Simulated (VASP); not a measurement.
VASP, PAW. Band gap of MgSe (rock salt) (no spin-orbit coupling).

| level | band gap (eV) |
|---|---|
| PBE-D3(BJ) (own cell) | 1.83 |

Task: Estimate the band gap from AM05 (own cell), SCAN (own cell), PBE-D4 (own cell).

Result: 
```yaml
AM05 (own cell): 1.80 eV
SCAN (own cell): 2.42 eV
PBE-D4 (own cell): 1.81 eV
```

Only levels that ran to the end are used. Left out are those held back, those with too coarse a band path, GW runs whose mesh misses a band edge, hybrids' fits of cells that aren't cubic and levels without matching references; a question may draw on a part of the rest.

The compound is MgSe in the rock salt structure.
